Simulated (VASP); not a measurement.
# BiBP2 (CuAu-ordered zincblende type (invented)) (P-4m2) in VASP: a series of runs

BiBP2 (CuAu-ordered zincblende type (invented)) is run at these levels: LDA; tasks: single point, relaxation of cell and atoms.

All numbers are computed with VASP 6.6.1; they aren't measurements. Logs are shortened: lines on timing, memory, paths and dates and some standing lists are left out, and cuts for length are marked.

## 1. The cell of the first run

Symmetry: P-4m2, No. 115, tetragonal system. The conventional cell has a = 3.118 Å, b = 3.118 Å, c = 7.582 Å, α = 90.00°, β = 90.00°, γ = 90.00°. B (site symmetry -4m2) has 4 P at 1.92 Å within 2.5 Å. Bi (site symmetry -4m2) has 4 P at 3.09 Å and 4 Bi at 3.12 Å within 4.1 Å. Within 2.5 Å of P (site symmetry 2mm) lie 2 B at 1.92 Å.

## 2. Single point, LDA

File INCAR:

```
SYSTEM = BiBP2
ALGO     = Normal         ! electronic algorithm
EDIFF    = 1E-6           ! SCF threshold, eV
ENCUT    = 520            ! plane-wave cutoff, eV
GGA      = CA             ! functional
ISIF     = 2              ! what is computed and relaxed
ISMEAR   = 0              ! smearing method
LASPH    = .TRUE.         ! aspherical terms in the spheres
LCHARG   = .TRUE.         ! write CHGCAR
LELF     = .TRUE.         ! ELF
LREAL    = .FALSE.        ! projectors in reciprocal space
LVHAR    = .TRUE.       
LWAVE    = .FALSE.        ! write WAVECAR
NBANDS   = 22             ! bands
NELM     = 100            ! most SCF steps
PREC     = Accurate       ! precision mode
SIGMA    = 0.1            ! smearing width, eV
```

File KPOINTS:

```
k-points
0
G
  6 6 4
  0 0 0
```

File POSCAR:

```
BiBP2
1.0
    3.1177924331      0.0000000000      0.0000000000
    0.0000000000      3.1177924331      0.0000000000
    0.0000000000      0.0000000000      7.5820406128
B Bi P
1 1 2
Direct
    0.0000000000      0.0000000000      0.0000000000
    0.5000000000      0.5000000000      0.5000000000
    0.0000000000      0.5000000000      0.1480621090
    0.5000000000      0.0000000000      0.8519378910
```

Potentials or basis: VASP PAW LDA potentials, release 64 (B, Bi_d, P).

Started as:

```sh
$ cat potpaw_LDA.64/B/POTCAR potpaw_LDA.64/Bi_d/POTCAR potpaw_LDA.64/P/POTCAR > POTCAR
$ mpirun -np 1 vasp_std > vasp.out
```

OUTCAR:

```text
SYSTEM = BiBP2
   EDIFF = 1E-6
   ENCUT = 520
   GGA = CA
   ISIF = 2
   ISMEAR = 0
   LASPH = .TRUE.
   LREAL = .FALSE.
   NELM = 100
   PREC = Accurate

 ion  position               nearest neighbor table
   1  0.000  0.000  0.000-   3 1.92   4 1.92   3 1.92   4 1.92
   2  0.500  0.500  0.500-   3 3.09   4 3.09   4 3.09   3 3.09
   3  0.000  0.500  0.148-   1 1.92   1 1.92   2 3.09   2 3.09
   4  0.500  0.000  0.852-   1 1.92   1 1.92   2 3.09   2 3.09

  LATTYP: Found a simple tetragonal cell.
 ALAT       =     3.1177924331
 C/A-ratio  =     2.4318618944

  Lattice vectors:

 A1 = (   3.1177924331,   0.0000000000,   0.0000000000)
 A2 = (   0.0000000000,   3.1177924331,   0.0000000000)
 A3 = (   0.0000000000,   0.0000000000,   7.5820406128)

Analysis of symmetry for initial positions (statically):
=====================================================================
 Subroutine PRICEL returns:
 Original cell was already a primitive cell.

 Routine SETGRP: Setting up the symmetry group for a
 simple tetragonal supercell.

 Subroutine GETGRP returns: Found  8 space group operations
 (whereof  8 operations were pure point group operations)
 out of a pool of 16 trial point group operations.

The static configuration has the point symmetry D_2d.

Analysis of symmetry for dynamics (positions and initial velocities):
=====================================================================
 Subroutine PRICEL returns:
 Original cell was already a primitive cell.

 Routine SETGRP: Setting up the symmetry group for a
 simple tetragonal supercell.

 Subroutine GETGRP returns: Found  8 space group operations
 (whereof  8 operations were pure point group operations)
 out of a pool of 16 trial point group operations.

The dynamic configuration has the point symmetry D_2d.

 Subroutine INISYM returns: Found  8 space group operations
 (whereof  8 operations are pure point group operations),
 and found     1 'primitive' translations

----------------------------------------------------------------------------------------

                                     Primitive cell

  volume of cell :      73.7022

  direct lattice vectors                    reciprocal lattice vectors
     3.117792433  0.000000000  0.000000000     0.320739761  0.000000000  0.000000000
     0.000000000  3.117792433  0.000000000     0.000000000  0.320739761  0.000000000
     0.000000000  0.000000000  7.582040613     0.000000000  0.000000000  0.131890615

  length of vectors
     3.117792433  3.117792433  7.582040613     0.320739761  0.320739761  0.131890615

  position of ions in fractional coordinates (direct lattice)
     0.000000000  0.000000000  0.000000000
     0.500000000  0.500000000  0.500000000
     0.000000000  0.500000000  0.148062109
     0.500000000  0.000000000  0.851937891

  ion indices of the primitive-cell ions
   primitive index   ion index
                 1           1
                 2           2
                 3           3
                 4           4

----------------------------------------------------------------------------------------

 KPOINTS: k-points

Automatic generation of k-mesh.
 Grid dimensions read from file:
 generate k-points for:    6    6    4

 Generating k-lattice:

  Cartesian coordinates                     Fractional coordinates (reciprocal lattice)
     0.053456627  0.000000000  0.000000000     0.166666667  0.000000000  0.000000000
     0.000000000  0.053456627  0.000000000     0.000000000  0.166666667  0.000000000
     0.000000000  0.000000000  0.032972654     0.000000000  0.000000000  0.250000000

  Length of vectors
     0.053456627  0.053456627  0.032972654

  Shift w.r.t. Gamma in fractional coordinates (k-lattice)
     0.000000000  0.000000000  0.000000000

 Subroutine IBZKPT returns following result:
 ===========================================

 Found     30 irreducible k-points:

 Following reciprocal coordinates:
            Coordinates               Weight
  0.000000  0.000000  0.000000      1.000000
  0.166667  0.000000  0.000000      4.000000
  0.333333  0.000000  0.000000      4.000000
  0.500000  0.000000  0.000000      2.000000
  0.166667  0.166667  0.000000      4.000000
  0.333333  0.166667  0.000000      8.000000
[... 16 lines left out ...]
  0.333333  0.000000  0.500000      4.000000
  0.500000  0.000000  0.500000      2.000000
 [... further k-points ...]
   k-points           NKPTS =     30   k-points in BZ     NKDIM =     30   number of bands    NBANDS=     22
   number of dos      NEDOS =    301   number of ions     NIONS =      4
   total plane-waves  NPLWV =  32256
   dimension x,y,z NGX =    24 NGY =   24 NGZ =   56
   dimension x,y,z NGXF=    48 NGYF=   48 NGZF=  112
   ions per type =               1   1   2
   NGX,Y,Z   is equivalent  to a cutoff of  12.80, 12.80, 12.28 a.u.
   NGXF,Y,Z  is equivalent  to a cutoff of  25.59, 25.59, 24.56 a.u.
 SYSTEM =  BiBP2
   PREC   = accura    normal or accurate (medium, high low for compatibility)
   ISTART =      0    job   : 0-new  1-cont  2-samecut
   ICHARG =      2    charge: 1-file 2-atom 10-const
   ISPIN  =      1    spin polarized calculation?
   LNONCOLLINEAR =      F non collinear calculations
   LSORBIT =      F    spin-orbit coupling
   LASPH  =      T    aspherical Exc in radial PAW
   ENCUT  =  520.0 eV  38.22 Ry    6.18 a.u.   5.80  5.80 14.10*2*pi/ulx,y,z
   NELM   =    100;   NELMIN=  2; NELMDL= -5     # of ELM steps
   EDIFF  = 0.1E-05   stopping-criterion for ELM
   LREAL  =      F    real-space projection
   EDIFFG = 0.1E-04   stopping-criterion for IOM
   NSW    =      0    number of steps for IOM
   IBRION =     -1    ionic relax: 0-MD 1-quasi-New 2-CG
   NFREE  =      0    steps in history (QN), initial steepest desc. (CG)
   ISIF   =      2    stress and relaxation
   ISYM   =      2    0-nonsym 1-usesym 2-fastsym
   POTIM  = 0.5000    time-step for ionic-motion
   TEBEG  =    0.0;   TEEND  =   0.0 temperature during run
   PSTRESS=    0.0 pullay stress
   NELECT =      28.0000    total number of electrons
   NUPDOWN=      -1.0000    fix difference up-down
   EMIN   =  10.00;   EMAX   =-10.00  energy-range for DOS
   EFERMI =   0.00;   METHOD = LEGACY
   ISMEAR =     0;   SIGMA  =   0.10  broadening in eV -4-tet -1-fermi 0-gaus
   EFERMI_NEDOS =   21; number of points for ismear=-14 and -15
   IALGO  =     38    algorithm
   IMIX   =      4    mixing-type and parameters
     AMIX     =   0.40;   BMIX     =  1.00
     AMIX_MAG =   1.60;   BMIX_MAG =  1.00
  volume/ion in A,a.u.               =      18.43       124.34
  Fermi-wavevector in a.u.,A,eV,Ry     =   1.185680  2.240610 19.127561  1.405836
  Thomas-Fermi vector in A             =   2.321868
   LORBIT       =      0    0 simple, 1 ext, 2 COOP (PROOUT), +10 PAW based schemes
   GGA     = CA    functional components
   LHFCALC =     F    Hartree Fock is set to
   AEXX    =    0.0000 exact exchange contribution
   IVDW    =     0    specifies the selected vdW correction
   LEPSILON=     F    determine dielectric tensor
   LRPA    =     F    only Hartree local field effects (RPA)
 non-spin polarized calculation
 Gauss-broadening in eV      SIGMA  =   0.10
  energy-cutoff  :      520.00
  volume of cell :       73.70
 maximum number of plane-waves:      2016
 NGX is ok and might be reduce to    24
   NGX = 11   NGY = 11   NGZ = 29

 number of electron      28.0000000 magnetization

 Free energy of the ion-electron system (eV)
  ---------------------------------------------------
  ext. energy  EPLUGINS =         0.00000000
  ---------------------------------------------------
  free energy    TOTEN  =       -23.50004789 eV

  energy without entropy =      -23.49368972  energy(sigma->0) =      -23.49686880

 E-fermi :   7.1160     XC(G=0): -10.5836

 val. band max:        7.1013404809   @ k =   0.5000   0.3333   0.0000
 cond. band min:       7.1894918558   @ k =   0.1667   0.1667   0.2500
 fundamental gap:      0.0881513750
 Fermi energy:         7.1160248946

 k-point     1 :       0.0000    0.0000    0.0000
  band No.  band energies     occupation
      1     -16.2735      2.00000
      2     -16.1039      2.00000
      3     -15.8891      2.00000
      4     -15.8891      2.00000
      5     -15.7876      2.00000
      6      -7.4443      2.00000
[... 14 lines left out ...]
     21      15.0731      0.00000
     22      15.2877      0.00000

 k-point     2 :       0.1667    0.0000    0.0000
  band No.  band energies     occupation
      1     -16.2130      2.00000
      2     -16.0567      2.00000
      3     -15.9275      2.00000
      4     -15.8860      2.00000
      5     -15.8193      2.00000
      6      -7.0836      2.00000
[... 14 lines left out ...]
     21      14.6230      0.00000
     22      15.0413      0.00000

 k-point     3 :       0.3333    0.0000    0.0000
  band No.  band energies     occupation
      1     -16.1618      2.00000
      2     -16.0032      2.00000
      3     -15.8923      2.00000
      4     -15.8819      2.00000
      5     -15.8798      2.00000
      6      -6.0537      2.00000
[... 14 lines left out ...]
     21      14.3387      0.00000
     22      15.9144      0.00000
[... 476 lines left out ...]
 k-point    23 :       0.3333    0.0000    0.5000
  band No.  band energies     occupation
      1     -16.1618      2.00000
      2     -16.0032      2.00000
      3     -15.8923      2.00000
      4     -15.8819      2.00000
      5     -15.8798      2.00000
      6      -5.8461      2.00000
[... 14 lines left out ...]
     21      14.0287      0.00000
     22      16.1570      0.00000

 k-point    24 :       0.5000    0.0000    0.5000
  band No.  band energies     occupation
      1     -16.1500      2.00000
      2     -16.0405      2.00000
      3     -15.9129      2.00000
      4     -15.8767      2.00000
      5     -15.7961      2.00000
      6      -4.7831      2.00000
[... 14 lines left out ...]
     21      14.1633      0.00000
     22      15.2784      0.00000

 [... further k-points ...]

------------------------ aborting loop because EDIFF is reached ----------------------------------------

  FORCE on cell =-STRESS in cart. coord.  units (eV):
  Direction    XX          YY          ZZ          XY          YZ          ZX
  --------------------------------------------------------------------------------------
  -------------------------------------------------------------------------------------
  Total        0.0163971      0.0163971      0.1042927      0.0000000      0.0000000     -0.0000000
  in kB        0.3564481      0.3564481      2.2671700      0.0000000      0.0000000     -0.0000000
  external PRESSURE =       0.9933554 kB  Pullay stress =       0.0000000 kB

 VOLUME and BASIS-vectors are now :
 -----------------------------------------------------------------------------
  energy-cutoff  :      520.00
  volume of cell :       73.70
      direct lattice vectors                 reciprocal lattice vectors
     3.117792433  0.000000000  0.000000000     0.320739761  0.000000000  0.000000000
     0.000000000  3.117792433  0.000000000     0.000000000  0.320739761  0.000000000
     0.000000000  0.000000000  7.582040613     0.000000000  0.000000000  0.131890615

 POSITION                                       TOTAL-FORCE (eV/Angst)
 -----------------------------------------------------------------------------------
      0.00000      0.00000      0.00000        -0.000000     -0.000000      0.000000
      1.55890      1.55890      3.79102        -0.000000      0.000000      0.000000
      0.00000      1.55890      1.12261        -0.000000     -0.000000     -0.020701
      1.55890      0.00000      6.45943         0.000000     -0.000000      0.020701
 -----------------------------------------------------------------------------------
    total drift:                                0.000000      0.000000     -0.000000

  FREE ENERGIE OF THE ION-ELECTRON SYSTEM (eV)
  ---------------------------------------------------
  free  energy   TOTEN  =       -23.5000478861 eV

  energy  without entropy=      -23.4936897169  energy(sigma->0) =      -23.49686880
```

It took 14 s on 1 thread of Intel Xeon 6975P-C (Granite Rapids), shared host; peak memory 0.18 GiB.

Results:

| Property | Result |
| --- | --- |
| Free energy | -23.5000 eV |
| Pressure | 0.1 GPa |
| Largest force | 0.021 eV/Å |
| Band gap on the k mesh | zero (band 14 reaches 9.19 eV, above the bottom of band 15 at 5.50 eV) |

Forces in eV/Å, atoms in the order of the input:
```
B    0.000  0.000  0.000
Bi   0.000  0.000  0.000
P    0.000  0.000 -0.021
P    0.000  0.000  0.021
```

Stress tensor (GPa, compression positive):
```
0.04 0.00 0.00
0.00 0.04 0.00
0.00 0.00 0.23
```

Caveat: spin-orbit coupling is left out, which moves the levels of the heavy elements.

(Part 1 of 2 ends here.)
